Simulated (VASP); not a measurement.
# Cs2LiCl3 in VASP: single point with PBEsol

Aim: the single point of Cs2LiCl3 with PBEsol.

All numbers are computed with VASP 6.6.1; they aren't measurements. Logs are shortened: lines on timing, memory, paths and dates and some standing lists are left out, and cuts for length are marked.

## Step 1: The cell of the first run

The typed cell holds 6 atoms: a = 5.697 Å, b = 4.031 Å, c = 11.102 Å, α = 100.47°, β = 90.00°, γ = 134.96°.

## Step 2: Single point, PBEsol

INCAR reads:

```
ALGO = Normal
EDIFF = 1E-6
ENCUT = 750
GGA = PS
GGA_COMPAT = False
ISIF = 2
ISMEAR = -1
LASPH = True
LCHARG = False
LREAL = False
LWAVE = False
NBANDS = 30
NELM = 120
PREC = Accurate
SIGMA = 0.05
```

KPOINTS reads:

```
k-points
0
Gamma
  6 6 2
```

POSCAR reads:

```
Cs2LiCl3
1.0
    5.6965881112     -0.0084086535      0.0007928872
   -2.8439728134      2.8258867352     -0.4141064791
   -0.0037648580     -1.2661923496     11.0299888503
Cs Li Cl
2 1 3
Direct
    0.3477940824      0.8038237600      0.8166697031
    0.5381077535      0.1844053593      0.1971575122
    0.1929001898     -0.0059302728      0.5069277368
    0.1309311773      0.3700640090      0.3828882927
    0.7549286150      0.6180907377      0.6309499238
   -0.0570711291     -0.0059146933      0.0069226624
```

Potentials or basis: VASP PAW PBE potentials, release 64 (Cs_sv, Li_sv, Cl).

Launch:

```
$ cat potpaw_PBE.64/Cs_sv/POTCAR potpaw_PBE.64/Li_sv/POTCAR potpaw_PBE.64/Cl/POTCAR > POTCAR
$ mpirun -np 1 vasp_std > vasp.out
```

OUTCAR:

```text
EDIFF = 1E-6
   ENCUT = 750
   GGA = PS
   ISIF = 2
   ISMEAR = -1
   LASPH = True
   LREAL = False
   NELM = 120
   PREC = Accurate

 ion  position               nearest neighbor table
   1  0.348  0.804  0.817-
   2  0.538  0.184  0.197-
   3  0.193  0.994  0.507-   5 2.41   5 2.42   4 2.42   4 2.42
   4  0.131  0.370  0.383-   3 2.42   3 2.42
   5  0.755  0.618  0.631-   3 2.41   3 2.42
   6  0.943  0.994  0.007-

  LATTYP: Found a base centered monoclinic cell.
 ALAT       =    24.3018807212
 B/A-ratio  =     0.2344096096
 C/A-ratio  =     0.4568327495
 COS(beta)  =    -0.9739338393

  Lattice vectors:

 A1 = (  -2.8574929242,  -7.1946505490,  -9.7892551874)
 A2 = (   2.8390951870,  -7.2030592025,  -9.7884623002)
 A3 = (   0.0048776264,   4.3771724673,  10.2025687793)

Analysis of symmetry for initial positions (statically):
=====================================================================
 Subroutine PRICEL returns:
 Original cell was already a primitive cell.

 Routine SETGRP: Setting up the symmetry group for a
 base centered monoclinic supercell.

 Subroutine GETGRP returns: Found  1 space group operations
 (whereof  1 operations were pure point group operations)
 out of a pool of  4 trial point group operations.

The static configuration has the point symmetry C_1 .

Analysis of symmetry for dynamics (positions and initial velocities):
=====================================================================
 Subroutine PRICEL returns:
 Original cell was already a primitive cell.

 Routine SETGRP: Setting up the symmetry group for a
 base centered monoclinic supercell.

 Subroutine GETGRP returns: Found  1 space group operations
 (whereof  1 operations were pure point group operations)
 out of a pool of  4 trial point group operations.

The dynamic configuration has the point symmetry C_1 .

 Subroutine INISYM returns: Found  1 space group operations
 (whereof  1 operations are pure point group operations),
 and found     1 'primitive' translations

----------------------------------------------------------------------------------------

                                     Primitive cell

  volume of cell :     174.3119

  direct lattice vectors                    reciprocal lattice vectors
     5.696588111 -0.008408654  0.000792887     0.175806437  0.179967866  0.020719497
[... 98 lines left out ...]
   LREAL  =      F    real-space projection
   EDIFFG = 0.1E-04   stopping-criterion for IOM
   NSW    =      0    number of steps for IOM
   IBRION =     -1    ionic relax: 0-MD 1-quasi-New 2-CG
   NFREE  =      0    steps in history (QN), initial steepest desc. (CG)
   ISIF   =      2    stress and relaxation
   ISYM   =      2    0-nonsym 1-usesym 2-fastsym
   POTIM  = 0.5000    time-step for ionic-motion
   TEBEG  =    0.0;   TEEND  =   0.0 temperature during run
   PSTRESS=    0.0 pullay stress
   NELECT =      42.0000    total number of electrons
   NUPDOWN=      -1.0000    fix difference up-down
   EMIN   =  10.00;   EMAX   =-10.00  energy-range for DOS
   EFERMI =   0.00;   METHOD = LEGACY
   ISMEAR =    -1;   SIGMA  =   0.05  broadening in eV -4-tet -1-fermi 0-gaus
   EFERMI_NEDOS =   21; number of points for ismear=-14 and -15
   IALGO  =     38    algorithm
   IMIX   =      4    mixing-type and parameters
     AMIX     =   0.40;   BMIX     =  1.00
     AMIX_MAG =   1.60;   BMIX_MAG =  1.00
  volume/ion in A,a.u.               =      29.05       196.05
  Fermi-wavevector in a.u.,A,eV,Ry     =   1.018706  1.925075 14.119609  1.037762
  Thomas-Fermi vector in A             =   2.152179
   LORBIT       =      0    0 simple, 1 ext, 2 COOP (PROOUT), +10 PAW based schemes
   GGA     = PS    functional components
   LHFCALC =     F    Hartree Fock is set to
   AEXX    =    0.0000 exact exchange contribution
   IVDW    =     0    specifies the selected vdW correction
   LEPSILON=     F    determine dielectric tensor
   LRPA    =     F    only Hartree local field effects (RPA)
 non-spin polarized calculation
  energy-cutoff  :      750.00
  volume of cell :      174.31
 maximum number of plane-waves:      8192
 NGX is ok and might be reduce to    54
   NGX = 25   NGY = 17   NGZ = 49

 number of electron      41.9999999 magnetization

 Free energy of the ion-electron system (eV)
  ---------------------------------------------------
  ext. energy  EPLUGINS =         0.00000000
  ---------------------------------------------------
  free energy    TOTEN  =       -21.21259179 eV

  energy without entropy =      -21.21259179  energy(sigma->0) =      -21.21259179

 E-fermi :   0.8869     XC(G=0):  -8.5203

 val. band max:       -0.3418992465   @ k =   0.0000   0.0000   0.0000
 cond. band min:       4.9922217702   @ k =   0.0000   0.0000   0.0000
 fundamental gap:      5.3341210167
 Fermi energy:         0.8869277124

 k-point     1 :       0.0000    0.0000    0.0000
  band No.  band energies     occupation
      1     -43.0027      2.00000
      2     -19.5974      2.00000
      3     -19.5480      2.00000
      4     -12.9421      2.00000
      5     -12.7415      2.00000
      6     -12.5859      2.00000
[... 781 lines left out ...]
     29       8.1504      0.00000
     30       8.5836      0.00000

 [... further k-points ...]

------------------------ aborting loop because EDIFF is reached ----------------------------------------

  FORCE on cell =-STRESS in cart. coord.  units (eV):
  Direction    XX          YY          ZZ          XY          YZ          ZX
  --------------------------------------------------------------------------------------
  -------------------------------------------------------------------------------------
  Total        0.0932898      0.0671660      0.0703334     -0.0004146      0.0021077      0.0005161
  in kB        0.8574672      0.6173522      0.6464647     -0.0038109      0.0193730      0.0047437
  external PRESSURE =       0.7070947 kB  Pullay stress =       0.0000000 kB

 VOLUME and BASIS-vectors are now :
 -----------------------------------------------------------------------------
  energy-cutoff  :      750.00
  volume of cell :      174.31
      direct lattice vectors                 reciprocal lattice vectors
     5.696588111 -0.008408654  0.000792887     0.175806437  0.179967866  0.020719497
    -2.843972813  2.825886735 -0.414106479     0.000526317  0.360464734  0.041379885
    -0.003764858 -1.266192350 11.029988850     0.000007122  0.013520239  0.092213987

 POSITION                                       TOTAL-FORCE (eV/Angst)
 -----------------------------------------------------------------------------------
     -0.30789      1.23453      8.67526         0.000079     -0.000317     -0.001937
      2.54019      0.26694      2.09871        -0.000095      0.000004      0.002453
     -1.73014      2.16564      5.17991        -0.000052      0.000045     -0.000522
     -0.30803      0.55985      4.07011        -0.000020      0.001569      0.010131
      2.54031      0.94140      6.70401         0.000050     -0.001400     -0.009900
      2.54430      2.79248     -0.33455         0.000038      0.000099     -0.000226
 -----------------------------------------------------------------------------------
    total drift:                               -0.000070      0.000142     -0.000281

  FREE ENERGIE OF THE ION-ELECTRON SYSTEM (eV)
  ---------------------------------------------------
  free  energy   TOTEN  =       -21.2125917889 eV

  energy  without entropy=      -21.2125917889  energy(sigma->0) =      -21.21259179
```

OSZICAR:

```text
N       E                     dE             d eps       ncg     rms          rms(c)
DAV:   1     0.342241964125E+03    0.34224E+03   -0.21533E+04  2400   0.162E+03
DAV:   2     0.122866955570E+02   -0.32996E+03   -0.31866E+03  3178   0.265E+02
DAV:   3    -0.196917587059E+02   -0.31978E+02   -0.31868E+02  2970   0.883E+01
DAV:   4    -0.219114018339E+02   -0.22196E+01   -0.22146E+01  4656   0.159E+01
DAV:   5    -0.219921708009E+02   -0.80769E-01   -0.80765E-01  3202   0.240E+00    0.373E+00
DAV:   6    -0.212912807577E+02    0.70089E+00   -0.13082E+00  3170   0.456E+00    0.264E+00
DAV:   7    -0.212105606147E+02    0.80720E-01   -0.41782E-01  3480   0.244E+00    0.169E+00
DAV:   8    -0.212130117821E+02   -0.24512E-02   -0.43582E-02  3176   0.110E+00    0.286E-01
DAV:   9    -0.212117736347E+02    0.12381E-02   -0.12564E-02  3202   0.418E-01    0.135E-01
DAV:  10    -0.212125442538E+02   -0.77062E-03   -0.13735E-03  3066   0.205E-01    0.380E-02
DAV:  11    -0.212125878098E+02   -0.43556E-04   -0.10073E-04  3536   0.520E-02    0.184E-02
DAV:  12    -0.212125911090E+02   -0.32992E-05   -0.11036E-05  3298   0.167E-02    0.823E-03
DAV:  13    -0.212125917889E+02   -0.67994E-06   -0.32350E-06  3058   0.106E-02
   1 F= -.21212592E+02 E0= -.21212592E+02  d E =-.833309E-11
```

Run time: 6.8 min. Hardware: 1 thread of Intel Xeon 8481C, shared host; peak memory 0.65 GiB.

What came out:

* Free energy: -21.2126 eV
* Pressure: 0.1 GPa
* Largest force: 0.010 eV/Å
* Band gap on the k mesh: 5.33 eV

Forces on the atoms (eV/Å):
```
Cs   0.000  0.000 -0.002
Cs   0.000  0.000  0.002
Li   0.000  0.000 -0.001
Cl   0.000  0.002  0.010
Cl   0.000 -0.001 -0.010
Cl   0.000  0.000  0.000
```

Caveat: the PAW data sets were made with another functional, which shifts forces and pressure a little; spin-orbit coupling is left out, which moves the levels of the heavy elements.
